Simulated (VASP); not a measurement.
Computed with PBEsol GGA, VASP's PBE PAW potentials (set 64) (plane waves; VASP).

VASP ran on this input.

### INCAR
```
# general
SYSTEM = Mg2Si
PREC   = Accurate
ENCUT  = 400
LREAL  = .False.
LASPH  = .True.
ICHARG = 11

# electronic loop
EDIFF  = 1E-7
NELM   = 100
ALGO   = Normal

# smearing
ISMEAR = 0
SIGMA  = 0.05

# functional
GGA    = PS

# output
LWAVE  = .False.
LCHARG = .False.
LORBIT = 11
```

**KPOINTS**
```
k-points along high-symmetry lines
15
Line-mode
Reciprocal
  0.000000   0.000000   0.000000 ! GAMMA
  0.500000   0.000000   0.500000 ! X

  0.500000   0.000000   0.500000 ! X
  0.625000   0.250000   0.625000 ! U

  0.375000   0.375000   0.750000 ! K
  0.000000   0.000000   0.000000 ! GAMMA

  0.000000   0.000000   0.000000 ! GAMMA
  0.500000   0.500000   0.500000 ! L

  0.500000   0.500000   0.500000 ! L
  0.500000   0.250000   0.750000 ! W

  0.500000   0.250000   0.750000 ! W
  0.500000   0.000000   0.500000 ! X
```

File POSCAR:
```
Mg2Si
4.4700180
  0.0000000000   0.7071067907   0.7071067907
  0.7071067907   0.0000000000   0.7071067907
  0.7071067907   0.7071067907   0.0000000000
Mg Si
2 1
Direct
  0.2500000000   0.2500000000   0.2500000000
  0.7500000000   0.7500000000   0.7500000000
  0.0000000000   0.0000000000   0.0000000000
```

POTCAR, in this order: Mg Si (PBE.64 set). Program: vasp_std. Read from the step before: CHGCAR.

Output

File OUTCAR:
```
 ion  position               nearest neighbor table
   1  0.250  0.250  0.250-   3 2.74   3 2.74   3 2.74   3 2.74   2 3.16   2 3.16   2 3.16   2 3.16
                             2 3.16   2 3.16
   2  0.750  0.750  0.750-   3 2.74   3 2.74   3 2.74   3 2.74   1 3.16   1 3.16   1 3.16   1 3.16
                             1 3.16   1 3.16
   3  0.000  0.000  0.000-   2 2.74   2 2.74   2 2.74   1 2.74   2 2.74   1 2.74   1 2.74   1 2.74
  LATTYP: Found a face centered cubic cell.
 ALAT       =     6.3215601644
 Subroutine PRICEL returns:
 Original cell was already a primitive cell.
 Subroutine GETGRP returns: Found 48 space group operations
The static configuration has the point symmetry O_h .
The dynamic configuration has the point symmetry O_h .
 Subroutine INISYM returns: Found 48 space group operations
   k-points           NKPTS =     90   k-points in BZ     NKDIM =     90   number of bands    NBANDS=      8
   number of dos      NEDOS =    301   number of ions     NIONS =      3
   total plane-waves  NPLWV =  27000
   dimension x,y,z NGX =    30 NGY =   30 NGZ =   30
   dimension x,y,z NGXF=    60 NGYF=   60 NGZF=   60
   ions per type =               2   1
   PREC   = accura    normal or accurate (medium, high low for compatibility)
   ISTART =      0    job   : 0-new  1-cont  2-samecut
   ICHARG =     11    charge: 1-file 2-atom 10-const
   ISPIN  =      1    spin polarized calculation?
   LNONCOLLINEAR =      F non collinear calculations
...
```

OSZICAR:
```
       N       E                     dE             d eps       ncg     rms          rms(c)
DAV:   1     0.286878777413E+01    0.28688E+01   -0.24184E+03  1440   0.580E+02
DAV:   2    -0.823113530601E+01   -0.11100E+02   -0.10769E+02  2096   0.562E+01
DAV:   3    -0.847907168261E+01   -0.24794E+00   -0.22716E+00  1872   0.888E+00
DAV:   4    -0.848144816229E+01   -0.23765E-02   -0.23548E-02  2256   0.738E-01
DAV:   5    -0.848147180926E+01   -0.23647E-04   -0.23642E-04  2024   0.366E-02
DAV:   6    -0.848147186835E+01   -0.59097E-07   -0.58869E-07  2224   0.240E-03
   1 F= -.84814719E+01 E0= -.84807678E+01  d E =-.140822E-02
```

File OUTCAR:
```
 val. band max:        3.6410268287   @ k =   0.0000   0.0000   0.0000

 cond. band min:       3.7459634897   @ k =   0.5000   0.0000   0.5000



 k-point     1 :       0.0000    0.0000    0.0000
  band No.  band energies     occupation
      1      -5.5399      2.00000
      2       3.6410      1.92067
      3       3.6410      1.92067
      4       3.6410      1.92067
      5       5.5362      0.00000
      6       6.2002      0.00000
      7       6.2002      0.00000
      8       6.2002      0.00000

 k-point     2 :       0.0357    0.0000    0.0357
  band No.  band energies     occupation
      1      -5.5242      2.00000
      2       3.5184      2.00000
      3       3.5863      1.99904
      4       3.5863      1.99904
      5       5.6672      0.00000
      6       6.1499      0.00000
      7       6.2766      0.00000
      8       6.2766      0.00000

 k-point     3 :       0.0714    0.0000    0.0714
  band No.  band energies     occupation
      1      -5.4773      2.00000
      2       3.2211      2.00000
      3       3.4400      2.00000
      4       3.4400      2.00000
      5       5.9800      0.00000
      6       6.0108      0.00000
      7       6.4877      0.00000
      8       6.4877      0.00000

 k-point     4 :       0.1071    0.0000    0.1071
  band No.  band energies     occupation
      1      -5.3996      2.00000
      2       2.8465      2.00000
      3       3.2388      2.00000
      4       3.2388      2.00000
      5       5.8102      0.00000
      6       6.3295      0.00000
      7       6.7954      0.00000
      8       6.7954      0.00000

 k-point     5 :       0.1429    0.0000    0.1429
  band No.  band energies     occupation
      1      -5.2919      2.00000
      2       2.4433      2.00000
      3       3.0139      2.00000
      4       3.0139      2.00000
      5       5.5762      0.00000
      6       6.4891      0.00000
      7       7.1659      0.00000
      8       7.1659      0.00000
...
```

The density is held fixed in this step, so its total energy and stress have no physical meaning.

The compound is Mg2Si in the antifluorite structure. It was relaxed first.
